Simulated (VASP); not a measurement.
# Input and output of a VASP PBEsol relaxation of cell and atoms on GaBi (zincblende)

INCAR

```
ENCUT = 600
GGA = PS
LREAL = .FALSE.
NBANDS = 21
IBRION = 2
NSW = 40
ISIF = 3
LCHARG = .FALSE.
SIGMA = 0.02
LWAVE = .FALSE.
EDIFF = 1E-7
ISMEAR = -1
LASPH = .TRUE.
NELM = 120
EDIFFG = -5E-3
PREC = Accurate
```

KPOINTS

```
KPOINTS created by Atomic Simulation Environment
0
Gamma
6 6 6
0 0 0
```

POSCAR

```
Ga Bi
 1.0000000000000000
    -0.0000000000000000    3.2285644225715813    3.2285644225715813
     3.2285644225715813    0.0000000000000000    3.2285644225715813
     3.2285644225715813    3.2285644225715813    0.0000000000000000
 Ga  Bi
   1   1
Cartesian
  0.0000000000000000 -0.0000000000000000 -0.0000000000000000
  1.6142822112857904  1.6142822112857904  1.6142822112857904
```

VASP ran with the recommended PBE PAW datasets (28 valence electrons in the cell).

Command

```
mpirun -np 1 vasp_std
```

From OUTCAR

```
k-points           NKPTS =     16   k-points in BZ     NKDIM =     16   number of bands    NBANDS=     21

   NELECT =      28.0000    total number of electrons

   dimension x,y,z NGX =    36 NGY =   36 NGZ =   36
   dimension x,y,z NGXF=    72 NGYF=   72 NGZF=   72

  energy-cutoff  :      600.00
  volume of cell :       63.62
      direct lattice vectors                 reciprocal lattice vectors
     0.000000000  3.168543597  3.168543597    -0.157801206  0.157801206  0.157801206
     3.168543597  0.000000000  3.168543597     0.157801206 -0.157801206  0.157801206
     3.168543597  3.168543597  0.000000000     0.157801206  0.157801206 -0.157801206

 k-points in reciprocal lattice and weights: KPOINTS created by Atomic Simulation Env
   0.00000000  0.00000000  0.00000000       0.005
   0.16666667  0.00000000  0.00000000       0.037
   0.33333333  0.00000000  0.00000000       0.037
   0.50000000  0.00000000  0.00000000       0.019
   0.16666667  0.16666667  0.00000000       0.028
   0.33333333  0.16666667  0.00000000       0.111
   0.50000000  0.16666667  0.00000000       0.111
  -0.33333333  0.16666667  0.00000000       0.111
   ...

 E-fermi :   4.1845

 k-point     1 :       0.0000    0.0000    0.0000
  band No.  band energies     occupation
      1     -18.1112      2.00000
      2     -18.1112      2.00000
      3     -18.1112      2.00000
      4     -18.0745      2.00000
      5     -18.0745      2.00000
      6     -10.5997      2.00000
      7     -10.5997      2.00000
      8     -10.5997      2.00000
      9     -10.5608      2.00000
     10     -10.5608      2.00000
     11      -7.8351      2.00000
     12       2.6769      2.00000
     13       4.5365      0.00000
     14       4.5365      0.00000
     15       4.5365      0.00000
     16       7.1973      0.00000
     17       7.1973      0.00000
     18       7.1973      0.00000
     19       9.3243      0.00000
     20      13.3054      0.00000
     21      13.3059      0.00000

 k-point     2 :       0.1667    0.0000    0.0000
  band No.  band energies     occupation
      1     -18.1111      2.00000
      2     -18.1094      2.00000
      3     -18.1094      2.00000
      4     -18.0740      2.00000
      5     -18.0740      2.00000
      6     -10.6109      2.00000
      7     -10.5972      2.00000
      8     -10.5972      2.00000
      9     -10.5614      2.00000
     10     -10.5614      2.00000
     11      -7.6046      2.00000
     12       1.0692      2.00000
     13       4.1444      1.76290
     14       4.1444      1.76288
     15       4.7401      0.00000
     16       7.7097      0.00000
     17       7.7097      0.00000
     18       7.9491      0.00000
     19      10.6961      0.00000
     20      12.0477      0.00000
     21      12.0477      0.00000

 k-point     3 :       0.3333    0.0000    0.0000
  band No.  band energies     occupation
      1     -18.1109      2.00000
      2     -18.1061      2.00000
      3     -18.1061      2.00000
      4     -18.0726      2.00000
      5     -18.0726      2.00000
      6     -10.6317      2.00000
      7     -10.5923      2.00000
      8     -10.5923      2.00000
      9     -10.5624      2.00000
     10     -10.5624      2.00000
     11      -7.0348      2.00000
     12      -0.9570      2.00000
     13       3.6098      2.00000
     14       3.6098      2.00000
     15       4.3109      0.00360
     16       8.1795      0.00000
     17       8.1795      0.00000
     18      10.2754      0.00000
     19      10.7376      0.00000
     20      12.4452      0.00000
     21      12.4452      0.00000

 k-point     4 :       0.5000    0.0000    0.0000
  band No.  band energies     occupation
      1     -18.1108      2.00000
      2     -18.1047      2.00000
      3     -18.1047      2.00000
      4     -18.0716      2.00000
      5     -18.0716      2.00000
      6     -10.6416      2.00000
      7     -10.5901      2.00000
      8     -10.5901      2.00000
      9     -10.5626      2.00000
     10     -10.5626      2.00000
     11      -6.6536      2.00000
     12      -1.8665      2.00000
     13       3.4029      2.00000
     14       3.4029      2.00000
     15       4.1144      1.94166
     16       8.1989      0.00000
     17       8.1990      0.00000
     18      10.3953      0.00000
     19      13.2630      0.00000
     20      13.3062      0.00000
     21      13.8086      0.00000

 k-point     5 :       0.1667    0.1667    0.0000
  band No.  band energies     occupation
      1     -18.1135      2.00000
      2     -18.1074      2.00000
      3     -18.1074      2.00000
      4     -18.0756      2.00000
      5     -18.0723      2.00000
      6     -10.6171      2.00000
      7     -10.5944      2.00000
      8     -10.5944      2.00000
      9     -10.5627      2.00000
     10     -10.5615      2.00000
     11      -7.5264      2.00000
     12       0.9050      2.00000
     13       3.5484      2.00000
     14       3.5484      2.00000
     15       5.9068      0.00000
     16       6.4281      0.00000
     17       8.6204      0.00000
     18       8.6204      0.00000
     19      10.5930      0.00000
     20      11.2076      0.00000
     21      13.6040      0.00000

 k-point     6 :       0.3333    0.1667    0.0000
  band No.  band energies     occupation
      1     -18.1138      2.00000
      2     -18.1045      2.00000
      3     -18.1039      2.00000
      4     -18.0757      2.00000
      5     -18.0705      2.00000
      6     -10.6342      2.00000
      7     -10.5902      2.00000
      8     -10.5892      2.00000
      9     -10.5643      2.00000
     10     -10.5623      2.00000
     11      -7.0583      2.00000
     12      -0.6014      2.00000
     13       2.6557      2.00000
     14       3.0329      2.00000
     15       5.9523      0.00000
     16       7.0079      0.00000
     17       9.0596      0.00000
     18       9.3510      0.00000
     19      11.5593      0.00000
     20      12.5615      0.00000
     21      13.5218      0.00000

 k-point     7 :       0.5000    0.1667    0.0000
  band No.  band energies     occupation
      1     -18.1113      2.00000
      2     -18.1043      2.00000
      3     -18.1023      2.00000
      4     -18.0738      2.00000
      5     -18.0704      2.00000
      6     -10.6461      2.00000
      7     -10.5878      2.00000
      8     -10.5870      2.00000
      9     -10.5638      2.00000
     10     -10.5629      2.00000
     11      -6.5568      2.00000
     12      -1.7628      2.00000
     13       1.9280      2.00000
     14       2.9606      2.00000
     15       5.6816      0.00000
     16       7.8880      0.00000
     17       9.1530      0.00000
     18      10.0718      0.00000
     19      12.2835      0.00000
     20      13.4409      0.00000
     21      13.9569      0.00000

 k-point     8 :      -0.3333    0.1667    0.0000
  band No.  band energies     occupation
      1     -18.1099      2.00000
      2     -18.1053      2.00000
      3     -18.1039      2.00000
      4     -18.0725      2.00000
      5     -18.0720      2.00000
      6     -10.6425      2.00000
      7     -10.5896      2.00000
      8     -10.5877      2.00000
      9     -10.5631      2.00000
     10     -10.5631      2.00000
     11      -6.6932      2.00000
     12      -1.4761      2.00000
     13       1.8046      2.00000
     14       3.3566      2.00000
     15       5.6753      0.00000
     16       8.1977      0.00000
     17       8.6854      0.00000
     18      10.1427      0.00000
     19      11.9897      0.00000
     20      12.1183      0.00000
     21      13.5917      0.00000

 k-point     9 :      -0.1667    0.1667    0.0000
  band No.  band energies     occupation
      1     -18.1110      2.00000
      2     -18.1074      2.00000
      3     -18.1064      2.00000
      4     -18.0744      2.00000
      5     -18.0723      2.00000
      6     -10.6258      2.00000
      7     -10.5946      2.00000
      8     -10.5914      2.00000
      9     -10.5624      2.00000
     10     -10.5623      2.00000
     11      -7.2537      2.00000
     12      -0.1086      2.00000
     13       2.5345      2.00000
     14       3.9933      1.99986
     15       5.6374      0.00000
     16       7.8485      0.00000
     17       7.9433      0.00000
     18       9.0093      0.00000
     19      11.2479      0.00000
     20      11.9855      0.00000
     21      12.4983      0.00000

 ...

  Total        0.0009312      0.0009312      0.0009312      0.0000000      0.0000000      0.0000000
  in kB        0.0234499      0.0234499      0.0234499      0.0000000      0.0000000      0.0000000
  external PRESSURE =       0.0234499 kB  Pullay stress =       0.0000000 kB

 POSITION                                       TOTAL-FORCE (eV/Angst)
 -----------------------------------------------------------------------------------
      0.00000      0.00000      0.00000         0.000000      0.000000     -0.000000
      1.58427      1.58427      1.58427        -0.000000     -0.000000      0.000000
 -----------------------------------------------------------------------------------
    total drift:                                0.000001      0.000001      0.000000

  FREE ENERGIE OF THE ION-ELECTRON SYSTEM (eV)
  ---------------------------------------------------
  free  energy   TOTEN  =        -7.5111646467 eV

  energy  without entropy=       -7.5099672221  energy(sigma->0) =       -7.51056593
```

CONTCAR

```
Ga Bi
   1.00000000000000
     0.0000000000000000    3.1685435973169400    3.1685435973169400
     3.1685435973169400    0.0000000000000000    3.1685435973169400
     3.1685435973169400    3.1685435973169400    0.0000000000000000
  Ga              Bi
     1     1
Direct
     0.0000000000000000    0.0000000000000000    0.0000000000000000
     0.2500000000000000    0.2500000000000000    0.2500000000000000

  0.00000000E+00  0.00000000E+00  0.00000000E+00
  0.00000000E+00  0.00000000E+00  0.00000000E+00
```

| Quantity | Value |
| --- | --- |
| relaxed cell vector lengths | 4.481, 4.481, 4.481 Å |
| relaxed cell volume | 63.62 Å³ |

The run was restarted once from its relaxed cell; OSZICAR and OUTCAR are the second run's.

The run (the restart alone) took about 10 s on one core of a shared host (Intel Xeon 6975P-C) and held 0.21 GiB at most.
